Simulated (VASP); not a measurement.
Data:

```
CELL_PARAMETERS angstrom
      2.68588     0.00000     0.00000
      0.00000     2.68588     0.00000
      0.00000     0.00000     3.71297
ATOMIC_POSITIONS crystal
  Fe 0.00000 0.00000 0.00000
  Pt 0.50000 0.50000 0.50000
```
Starting moments (μB, in the order of the record's atoms Fe Pt): 2.9 0.3.

The numbers are results of PBEsol GGA, VASP's PBE PAW potentials (set 64) (plane waves; VASP 6.6.1), not measurements. Run with 480 eV cut-off, 16×16×12 Γ-centred mesh, first-order Methfessel-Paxton smearing of 0.10 eV, potentials Fe Pt.

Each row applies one change to this cell, which was relaxed at other settings and keeps the small stress of the first row; at a fixed cut-off the stress holds a Pulay part, so it need not integrate to ΔE exactly. Stress is in GPa, positive when the cell is compressed.

```csv
change,ΔE (meV/atom),σxx,σyy,σzz,"largest shear component, with its sign (GPa)",largest force (eV/Å),moment (μB)
none,0.0,0.07,0.07,0.32,0.00,0.000,3.20
uniaxial strain of +0.5 % along z,0.2,-0.77,-0.77,-1.39,0.00,0.000,3.21
uniaxial strain of -0.5 % along z,0.5,0.95,0.95,2.08,0.00,0.000,3.20
uniaxial strain of +1.0 % along z,1.1,-1.60,-1.60,-3.03,0.00,0.000,3.21
uniaxial strain of -1.0 % along z,1.8,1.85,1.85,3.91,0.00,0.000,3.20
uniaxial strain of +1.5 % along z,2.6,-2.40,-2.40,-4.61,0.00,0.000,3.21
uniaxial strain of -1.5 % along z,3.8,2.79,2.79,5.78,0.00,0.000,3.19
uniaxial strain of +2.0 % along z,4.8,-3.17,-3.17,-6.16,0.00,0.000,3.22
uniaxial strain of -2.0 % along z,6.7,3.77,3.77,7.71,0.00,0.000,3.19
uniaxial strain of +2.5 % along z,7.7,-3.91,-3.91,-7.69,0.00,0.000,3.22
uniaxial strain of -2.5 % along z,?,?,?,?,?,?,?
uniaxial strain of +3.0 % along z,11.2,-4.61,-4.61,-9.18,0.00,0.000,3.22
uniaxial strain of -3.0 % along z,?,?,?,?,?,?,?
```

Q: Complete the blanks.

A: 
- uniaxial strain of -3.0 % along z, ΔE (meV/atom): 14.8
- uniaxial strain of -3.0 % along z, σxx: 5.90
- uniaxial strain of -3.0 % along z, σyy: 5.90
- uniaxial strain of -3.0 % along z, σzz: 11.71
- uniaxial strain of -3.0 % along z, largest shear component, with its sign (GPa): 0.00
- uniaxial strain of -3.0 % along z, largest force (eV/Å): 0.000
- uniaxial strain of -3.0 % along z, moment (μB): 3.18
- uniaxial strain of -2.5 % along z, ΔE (meV/atom): 10.3
- uniaxial strain of -2.5 % along z, σxx: 4.80
- uniaxial strain of -2.5 % along z, σyy: 4.80
- uniaxial strain of -2.5 % along z, σzz: 9.67
- uniaxial strain of -2.5 % along z, largest shear component, with its sign (GPa): 0.00
- uniaxial strain of -2.5 % along z, largest force (eV/Å): 0.000
- uniaxial strain of -2.5 % along z, moment (μB): 3.19

Failed runs are left out, and for metals the shear rows, which the mesh's noise covers.

The compound is FePt in the L1_0 structure. The spin order is the one that the start imposed; others were not tried in this run.
